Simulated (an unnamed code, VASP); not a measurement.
# YC3: VASP beside the unnamed code, part 2 of 2

Aim: how closely do two programs agree when they are given the same cell, functional and k mesh? The cell is generated by rule, not measured, and may not be a known phase. The cell is taken from a series of runs on this material, whose earlier steps may have relaxed, scaled, displaced or heated it; both programs get it as it stands.

VASP 6.6.1 and the unnamed code.

So far: The starting structure; the unnamed code: zone-centre phonons, PBEsol.

## Step 3: VASP: zone-centre phonons, PBEsol

Level of this step: PBEsol; plane waves and PAW (Y_sv, C); invented cell (VASP).

The same cell, functional, mesh and smearing now go to VASP, with its own data sets.

Lines of VASP's logs that name or quote its potential files are left out.

INCAR reads:

```
SYSTEM = YC3
PREC = Accurate
ENCUT = 600
EDIFF = 1E-08
NELM = 120
ISMEAR = 1
SIGMA = 0.15
LREAL = .FALSE.
ALGO = Normal
GGA = PS
NBANDS = 17
LASPH = .TRUE.
LORBIT = 11
LWAVE = .FALSE.
LCHARG = .FALSE.
ISIF = 2
IBRION = 8
GGA_COMPAT = .FALSE.
KPAR = 2
```

POSCAR reads:

```
YC3
1.0
    3.4934150787      0.0000000000      0.0000000000
    0.0000000000      3.4934150787      0.0000000000
    0.0000000000      0.0000000000      3.4934150787
Y C
1 3
Direct
    0.0000000000      0.0000000000      0.0000000000
    0.0000000000      0.5000000000      0.5000000000
    0.5000000000      0.0000000000      0.5000000000
    0.5000000000      0.5000000000      0.0000000000
```

KPOINTS reads:

```
Automatic mesh
0
Gamma
10 10 10
0 0 0
```

Potentials, in the order of the species: Y_sv and C (PBE family, release 64).

Run with:

```console
> mpirun -np 2 vasp_std
```

Numbers of over 12 decimals in the logs are rounded to 6 here.

The log of the run:

```text
[banner, memory and clock lines left out]
running    2 mpi-ranks, on    1 nodes
 distrk:  each k-point on    1 cores,    2 groups
 distr:  one band on    1 cores,    1 groups

 POSCAR found type information on POSCAR Y C
 POSCAR found :  2 types and       4 ions
|                                                                             |
|               ----> ADVICE to this user running VASP <----                  |
|                                                                             |
|     You enforced a specific xc type in the INCAR file but a different       |
|     [... a line on the potential file left out ...]
|     I HOPE YOU KNOW WHAT YOU ARE DOING!                                     |
|                                                                             |

 LDA part: xc-table for (Slater+PW92), standard interpolation
 POSCAR, INCAR and KPOINTS ok, starting setup
 FFT: planning ... GRIDC
 FFT: planning ... GRID_SOFT
 FFT: planning ... GRID
 WAVECAR not read
 entering main loop
       N       E                     dE             d eps       ncg     rms          rms(c)
DAV:   1     0.775066916541E+02    0.77507E+02   -0.13223E+04  1904   0.146E+03
DAV:   2    -0.235849740331E+02   -0.10109E+03   -0.99330E+02  2485   0.268E+02
DAV:   3    -0.280259343226E+02   -0.44410E+01   -0.43625E+01  2781   0.434E+01
DAV:   4    -0.281427238232E+02   -0.11679E+00   -0.11672E+00  2332   0.686E+00
DAV:   5    -0.281454687588E+02   -0.27449E-02   -0.27446E-02  2698   0.813E-01    0.508E+01
DAV:   6    -0.277653210418E+02    0.38015E+00   -0.64741E-01  2274   0.537E+00    0.326E+01
DAV:   7    -0.277169139425E+02    0.48407E-01   -0.83776E-01  2929   0.559E+00    0.307E+00
DAV:   8    -0.276941091601E+02    0.22805E-01   -0.19933E-01  2206   0.296E+00    0.375E-01
DAV:   9    -0.276938197536E+02    0.28941E-03   -0.16904E-02  2377   0.818E-01    0.167E-01
DAV:  10    -0.276938374473E+02   -0.17694E-04   -0.56070E-04  2550   0.175E-01    0.106E-01
DAV:  11    -0.276938420212E+02   -0.45739E-05   -0.11118E-04  2430   0.699E-02    0.950E-02
DAV:  12    -0.276938387655E+02    0.32557E-05   -0.12823E-05  2220   0.280E-02    0.183E-02
DAV:  13    -0.276938384578E+02    0.30766E-06   -0.25327E-06  2680   0.110E-02    0.453E-03
DAV:  14    -0.276938385562E+02   -0.98380E-07   -0.20927E-07  2317   0.351E-03    0.111E-03
DAV:  15    -0.276938385258E+02    0.30400E-07   -0.88520E-09  1198   0.806E-04    0.142E-04
DAV:  16    -0.276938385196E+02    0.61973E-08   -0.20333E-09  1089   0.324E-04
   1 F= -.27693839E+02 E0= -.27694848E+02  d E =0.302791E-02
 Linear response reoptimize wavefunctions to high precision
DAV:   1    -0.276938385251E+02   -0.55238E-08   -0.50541E-10  1125   0.181E-04
DAV:   2    -0.276938385252E+02   -0.28649E-10   -0.95218E-11  1073   0.644E-05
 Linear response DOF=           3
 Linear response progress:
  Degree of freedom:   1/  3
       N       E                     dE             d eps       ncg     rms          rms(c)
RMM:   1    -0.288658948006E+00   -0.28866E+00    0.36005E+00  5499   0.116E+01
RMM:   2    -0.271638171820E+00    0.17021E-01   -0.12253E-01  7102   0.179E+00    0.598E-01
RMM:   3    -0.272802307007E+00   -0.11641E-02   -0.78923E-03  7705   0.444E-01    0.426E-01
RMM:   4    -0.273262608128E+00   -0.46030E-03   -0.15483E-03  8264   0.171E-01    0.268E-02
RMM:   5    -0.273187845501E+00    0.74763E-04   -0.20349E-04  8698   0.609E-02    0.426E-02
RMM:   6    -0.273167078656E+00    0.20767E-04   -0.30962E-05  9762   0.211E-02    0.196E-02
RMM:   7    -0.273155921182E+00    0.11157E-04   -0.13434E-05  9641   0.960E-03    0.118E-02
RMM:   8    -0.273128158885E+00    0.27762E-04   -0.30277E-05  9217   0.724E-03    0.117E-03
RMM:   9    -0.273118542503E+00    0.96164E-05   -0.17219E-05 10038   0.372E-03    0.109E-03
RMM:  10    -0.273119585392E+00   -0.10429E-05   -0.12559E-05  9347   0.243E-03    0.606E-04
RMM:  11    -0.273120001383E+00   -0.41599E-06   -0.11778E-05 10526   0.163E-03    0.637E-04
RMM:  12    -0.273119398520E+00    0.60286E-06   -0.85698E-06 10235   0.122E-03    0.788E-04
RMM:  13    -0.273122151188E+00   -0.27527E-05   -0.64224E-06  9444   0.108E-03    0.314E-04
RMM:  14    -0.273124512550E+00   -0.23614E-05   -0.34553E-06 10250   0.851E-04    0.134E-04
[...]
RMM:  22    -0.273127805296E+00   -0.12741E-06   -0.85413E-07 10108   0.222E-04    0.527E-05
RMM:  23    -0.273127750461E+00    0.54835E-07   -0.66894E-07  9434   0.200E-04    0.708E-05
RMM:  24    -0.273127870688E+00   -0.12023E-06   -0.52819E-07  9998   0.185E-04    0.684E-05
RMM:  25    -0.273127850000E+00    0.20688E-07   -0.45215E-07  8164   0.169E-04    0.794E-05
RMM:  26    -0.273127868931E+00   -0.18931E-07   -0.40343E-07  7493   0.157E-04    0.849E-05
RMM:  27    -0.273127885221E+00   -0.16290E-07   -0.34000E-07  8107   0.148E-04    0.892E-05
RMM:  28    -0.273127864601E+00    0.20620E-07   -0.26143E-07  6897   0.140E-04    0.967E-05
RMM:  29    -0.273127935146E+00   -0.70545E-07   -0.27318E-07  9868   0.135E-04    0.932E-05
 first order change of Fermi-energy  -0.79954E-03
 force on displaced ion       1 direction 1 : -15.313   0.000  -0.000
 Linear response progress:
  Degree of freedom:   2/  3
       N       E                     dE             d eps       ncg     rms          rms(c)
RMM:   1    -0.103477477176E+00   -0.10348E+00   -0.34196E-02  8428   0.146E+00
RMM:   2    -0.980721989691E-01    0.54053E-02   -0.32748E-03  7146   0.327E-01    0.115E-01
RMM:   3    -0.979658044211E-01    0.10639E-03   -0.40900E-04  8241   0.741E-02    0.652E-02
RMM:   4    -0.979379343624E-01    0.27870E-04   -0.67832E-05  8006   0.381E-02    0.105E-02
RMM:   5    -0.979264316668E-01    0.11503E-04   -0.17342E-05  8816   0.128E-02    0.455E-03
RMM:   6    -0.979187021443E-01    0.77295E-05   -0.15072E-06  8533   0.524E-03    0.187E-03
RMM:   7    -0.979119317244E-01    0.67704E-05    0.19036E-06  8880   0.234E-03    0.770E-04
RMM:   8    -0.979102631105E-01    0.16686E-05    0.22367E-06  9211   0.106E-03    0.215E-04
RMM:   9    -0.979101847542E-01    0.78356E-07    0.21817E-06  9529   0.462E-04    0.114E-04
RMM:  10    -0.979103676485E-01   -0.18289E-06    0.12706E-06  9372   0.257E-04    0.487E-05
RMM:  11    -0.979104199039E-01   -0.52255E-07    0.79722E-07  9664   0.149E-04    0.167E-05
RMM:  12    -0.979104277587E-01   -0.78548E-08    0.45993E-07  9730   0.981E-05    0.665E-06
RMM:  13    -0.979104487976E-01   -0.21039E-07    0.25703E-07  9742   0.680E-05    0.587E-06
RMM:  14    -0.979104509710E-01   -0.21735E-08    0.16079E-07  9217   0.522E-05    0.515E-06
RMM:  15    -0.979104646373E-01   -0.13666E-07    0.95364E-08  9073   0.447E-05    0.140E-06
RMM:  16    -0.979104629578E-01    0.16795E-08    0.58983E-08  7685   0.394E-05    0.274E-06
 first order change of Fermi-energy   0.18794E-03
 force on displaced ion       2 direction 1 :   9.543  -0.000   0.000
 Linear response progress:
  Degree of freedom:   3/  3
       N       E                     dE             d eps       ncg     rms          rms(c)
RMM:   1    -0.113859178860E+00   -0.11386E+00   -0.13537E-02 15695   0.165E+00
RMM:   2    -0.108398162304E+00    0.54610E-02   -0.62884E-03 13526   0.368E-01    0.381E-01
RMM:   3    -0.108795884986E+00   -0.39772E-03   -0.78787E-04 15043   0.993E-02    0.221E-01
RMM:   4    -0.109189820626E+00   -0.39394E-03   -0.11450E-04 14408   0.516E-02    0.897E-03
RMM:   5    -0.109152078071E+00    0.37743E-04   -0.28416E-05 15579   0.179E-02    0.656E-03
RMM:   6    -0.109151968526E+00    0.10955E-06   -0.54312E-06 15968   0.651E-03    0.349E-03
RMM:   7    -0.109152083687E+00   -0.11516E-06   -0.56438E-06 16319   0.252E-03    0.248E-03
RMM:   8    -0.109152803160E+00   -0.71947E-06   -0.70112E-06 15454   0.163E-03    0.637E-04
RMM:   9    -0.109153736358E+00   -0.93320E-06   -0.47441E-06 16807   0.729E-04    0.170E-04
RMM:  10    -0.109154189460E+00   -0.45310E-06   -0.20040E-06 16924   0.361E-04    0.864E-05
RMM:  11    -0.109154380860E+00   -0.19140E-06   -0.13512E-06 16991   0.211E-04    0.337E-05
RMM:  12    -0.109154411694E+00   -0.30835E-07   -0.64195E-07 17526   0.136E-04    0.195E-05
RMM:  13    -0.109154411652E+00    0.41864E-10   -0.48172E-07 17210   0.971E-05    0.947E-06
RMM:  14    -0.109154426098E+00   -0.14446E-07   -0.23242E-07 16598   0.800E-05    0.294E-06
RMM:  15    -0.109154423856E+00    0.22420E-08   -0.16429E-07 16564   0.670E-05    0.247E-06
RMM:  16    -0.109154428253E+00   -0.43967E-08   -0.67772E-08 14504   0.602E-05    0.964E-07
 first order change of Fermi-energy   0.34054E-03
 force on displaced ion       2 direction 2 :   0.000  -5.579   0.000
 Linear response finished
```

Hardware: 2 MPI ranks of Intel Xeon Platinum 8259CL at 2.50GHz (Skylake/Cascade Lake), shared host.

From OUTCAR (step 3):

```text
ion  position               nearest neighbor table
   1  0.000  0.000  0.000-   2 2.47   3 2.47   4 2.47   2 2.47   3 2.47   2 2.47   4 2.47   2 2.47
                             3 2.47   4 2.47   3 2.47   4 2.47
   2  0.000  0.500  0.500-   1 2.47   1 2.47   1 2.47   1 2.47
   3  0.500  0.000  0.500-   1 2.47   1 2.47   1 2.47   1 2.47
   4  0.500  0.500  0.000-   1 2.47   1 2.47   1 2.47   1 2.47

  LATTYP: Found a simple cubic cell.
 ALAT       =     3.4934150787

 Subroutine GETGRP returns: Found 48 space group operations
 (whereof 48 operations were pure point group operations)

The static configuration has the point symmetry O_h .

 Found     56 irreducible k-points:

   k-points           NKPTS =     56   k-points in BZ     NKDIM =     56   number of bands    NBANDS=     17

   dimension x,y,z NGX =    28 NGY =   28 NGZ =   28
   dimension x,y,z NGXF=    56 NGYF=   56 NGZF=   56

   ENCUT  =  600.0 eV  44.10 Ry    6.64 a.u.   6.98  6.98  6.98*2*pi/ulx,y,z

   NELECT =      23.0000    total number of electrons

 k-points in reciprocal lattice and weights: Automatic mesh
   0.00000000  0.00000000  0.00000000       0.001
   0.10000000  0.00000000  0.00000000       0.006
   0.20000000  0.00000000  0.00000000       0.006
   0.30000000  0.00000000  0.00000000       0.006
   0.40000000  0.00000000  0.00000000       0.006
   0.50000000  0.00000000  0.00000000       0.003
   0.10000000  0.10000000  0.00000000       0.012
   0.20000000  0.10000000  0.00000000       0.024
   0.30000000  0.10000000  0.00000000       0.024
[...]
0.50000000  0.50000000  0.40000000       0.006
   0.50000000  0.50000000  0.50000000       0.001

 average (electrostatic) potential at core
       1 -32.6140       2 -50.4991       3 -50.4991       4 -50.4991

  Total       -0.0427718     -0.0427718     -0.0427718      0.0000000      0.0000000     -0.0000000
  in kB       -1.6073770     -1.6073770     -1.6073770      0.0000000      0.0000000     -0.0000000
  external PRESSURE =      -1.6073770 kB  Pullay stress =       0.0000000 kB

  energy-cutoff  :      600.00
  volume of cell :       42.63
      direct lattice vectors                 reciprocal lattice vectors
     3.493415079  0.000000000  0.000000000     0.286252844  0.000000000  0.000000000
     0.000000000  3.493415079  0.000000000     0.000000000  0.286252844  0.000000000
     0.000000000  0.000000000  3.493415079     0.000000000  0.000000000  0.286252844

 POSITION                                       TOTAL-FORCE (eV/Angst)
 -----------------------------------------------------------------------------------
      0.00000      0.00000      0.00000         0.000000      0.000000      0.000000
      0.00000      1.74671      1.74671         0.000000      0.000000      0.000000
      1.74671      0.00000      1.74671         0.000000      0.000000      0.000000
      1.74671      1.74671      0.00000         0.000000      0.000000      0.000000
 -----------------------------------------------------------------------------------
    total drift:                               -0.000000      0.000000      0.000000

 Eigenvectors and eigenvalues of the dynamical matrix
 ----------------------------------------------------

   1 f  =   13.428474 THz    84.373592 2PiTHz  447.925687 cm-1    55.535682 meV
             X         Y         Z           dx          dy          dz
      0.000000  0.000000  0.000000    -0.513832    0.027329    0.006451
      0.000000  1.746708  1.746708     0.232904   -0.030984   -0.007314
      1.746708  0.000000  1.746708     0.582561   -0.012387   -0.007314
      1.746708  1.746708  0.000000     0.582561   -0.030984   -0.002924

   2 f  =   13.428474 THz    84.373592 2PiTHz  447.925687 cm-1    55.535682 meV
             X         Y         Z           dx          dy          dz
      0.000000  0.000000  0.000000     0.000159   -0.115391    0.501494
      0.000000  1.746708  1.746708    -0.000072    0.130825   -0.568573
      1.746708  0.000000  1.746708    -0.000180    0.052303   -0.568573
      1.746708  1.746708  0.000000    -0.000180    0.130825   -0.227311

   3 f  =   13.428474 THz    84.373592 2PiTHz  447.925687 cm-1    55.535682 meV
             X         Y         Z           dx          dy          dz
      0.000000  0.000000  0.000000    -0.028079   -0.500749   -0.115211
      0.000000  1.746708  1.746708     0.012728    0.567729    0.130621
      1.746708  0.000000  1.746708     0.031835    0.226974    0.130621
      1.746708  1.746708  0.000000     0.031835    0.567729    0.052221

   4 f  =   11.608403 THz    72.937749 2PiTHz  387.214654 cm-1    48.008477 meV
             X         Y         Z           dx          dy          dz
      0.000000  0.000000  0.000000    -0.000000   -0.000000    0.000000
      0.000000  1.746708  1.746708     0.000000    0.229027   -0.667861
      1.746708  0.000000  1.746708     0.038833    0.000000    0.667861
      1.746708  1.746708  0.000000    -0.038833   -0.229027   -0.000000

   5 f  =   11.608403 THz    72.937749 2PiTHz  387.214654 cm-1    48.008477 meV
             X         Y         Z           dx          dy          dz
      0.000000  0.000000  0.000000     0.000000    0.000000    0.000000
      0.000000  1.746708  1.746708    -0.000000   -0.006684   -0.043328
      1.746708  0.000000  1.746708    -0.705746    0.000000    0.043328
      1.746708  1.746708  0.000000     0.705746    0.006684    0.000000

   6 f  =   11.608403 THz    72.937749 2PiTHz  387.214654 cm-1    48.008477 meV
             X         Y         Z           dx          dy          dz
      0.000000  0.000000  0.000000    -0.000000    0.000000   -0.000000
      0.000000  1.746708  1.746708     0.000000   -0.668956   -0.228219
      1.746708  0.000000  1.746708     0.020347   -0.000000    0.228219
      1.746708  1.746708  0.000000    -0.020347    0.668956    0.000000

   7 f  =    0.001099 THz     0.006904 2PiTHz    0.036653 cm-1     0.004544 meV
             X         Y         Z           dx          dy          dz
      0.000000  0.000000  0.000000     0.320082   -0.431492    0.650378
      0.000000  1.746708  1.746708     0.117618   -0.158598    0.239051
      1.746708  0.000000  1.746708     0.117648   -0.158558    0.239051
      1.746708  1.746708  0.000000     0.117648   -0.158598    0.238990

   8 f  =    0.001099 THz     0.006904 2PiTHz    0.036653 cm-1     0.004544 meV
             X         Y         Z           dx          dy          dz
      0.000000  0.000000  0.000000     0.493323   -0.432878   -0.529980
      0.000000  1.746708  1.746708     0.181278   -0.159107   -0.194798
      1.746708  0.000000  1.746708     0.181324   -0.159067   -0.194798
      1.746708  1.746708  0.000000     0.181324   -0.159107   -0.194748

   9 f  =    0.001099 THz     0.006904 2PiTHz    0.036653 cm-1     0.004544 meV
             X         Y         Z           dx          dy          dz
      0.000000  0.000000  0.000000    -0.604822   -0.581430   -0.088087
      0.000000  1.746708  1.746708    -0.222250   -0.213708   -0.032377
      1.746708  0.000000  1.746708    -0.222306   -0.213654   -0.032377
      1.746708  1.746708  0.000000    -0.222306   -0.213708   -0.032369

  10 f/i=   15.496385 THz    97.366656 2PiTHz  516.903751 cm-1    64.087868 meV
             X         Y         Z           dx          dy          dz
      0.000000  0.000000  0.000000     0.153487    0.000268    0.000000
      0.000000  1.746708  1.746708    -0.921684    0.000440    0.000000
      1.746708  0.000000  1.746708     0.251931   -0.001610   -0.000000
      1.746708  1.746708  0.000000     0.251931    0.000440    0.000000

  11 f/i=   15.496385 THz    97.366656 2PiTHz  516.903751 cm-1    64.087868 meV
             X         Y         Z           dx          dy          dz
      0.000000  0.000000  0.000000     0.000268   -0.153487   -0.000000
      0.000000  1.746708  1.746708    -0.001610   -0.251931   -0.000000
      1.746708  0.000000  1.746708     0.000440    0.921684   -0.000000
      1.746708  1.746708  0.000000     0.000440   -0.251931   -0.000000

  12 f/i=   15.496385 THz    97.366656 2PiTHz  516.903751 cm-1    64.087868 meV
             X         Y         Z           dx          dy          dz
      0.000000  0.000000  0.000000     0.000000   -0.000000   -0.153487
      0.000000  1.746708  1.746708    -0.000000   -0.000000   -0.251931
      1.746708  0.000000  1.746708     0.000000    0.000000   -0.251931
      1.746708  1.746708  0.000000     0.000000   -0.000000    0.921685

 ELASTIC MODULI CONTR FROM IONIC RELAXATION (kBar)
 Direction    XX          YY          ZZ          XY          YZ          ZX
 --------------------------------------------------------------------------------
 XX           0.0000      0.0000      0.0000      0.0000      0.0000      0.0000
 YY           0.0000      0.0000      0.0000      0.0000      0.0000      0.0000
 ZZ           0.0000      0.0000      0.0000      0.0000      0.0000      0.0000
 XY           0.0000      0.0000      0.0000      0.0000      0.0000      0.0000
 YZ           0.0000      0.0000      0.0000      0.0000      0.0000      0.0000
 ZX           0.0000      0.0000      0.0000      0.0000      0.0000      0.0000
 --------------------------------------------------------------------------------
```

## Step 4: Side by side

Known differences besides the potentials themselves: the cutoff is 420 eV in the unnamed code and 600 eV in VASP; the unnamed code makes its cores anew for this functional, VASP keeps those of its PBE data sets. Total energies have different zeros and are not compared.

Compared:

```csv
quantity,unnamed code,VASP,difference
"optical mode 1 to 3 (imaginary, printed as negative) (cm⁻¹)",-517.5,-516.9,-0.6
optical mode 4 to 6 (cm⁻¹),386.9,387.2,-0.08 %
optical mode 7 to 9 (cm⁻¹),448.3,447.9,+0.08 %
```

Modes are paired by rising frequency, not by their patterns, so a pair may set unlike modes beside each other; they are those without the splitting of longitudinal modes.

## Step 5: Summary of results

```json
{
  "r.m.s. difference of the optical zone-centre modes, each program's sorted by frequency (zone-centre phonons, PBEsol)": "0.43 cm⁻¹"
}
```

In words: The r.m.s. difference of the optical zone-centre modes, each program's sorted by frequency is 0.43 cm⁻¹ (zone-centre phonons, PBEsol). Such differences can come from data sets, numerical settings and the points named under the comparisons, not from the functional's error against experiment.

[Lines on the potential files, build, host, timing and source positions are cut from VASP's logs without a mark.]

[Logs are printed without paths, hosts, clocks, repeated set-up lines and the standing remarks that a program may print on its own settings, such as how far it seeks lower states.]

[Hosts, paths, dates, database ids (printed as entryN), source tags and the programs' standing remarks are cut or masked in the printed files.]

[VASP runs that did not converge can be left out without a line of their own.]
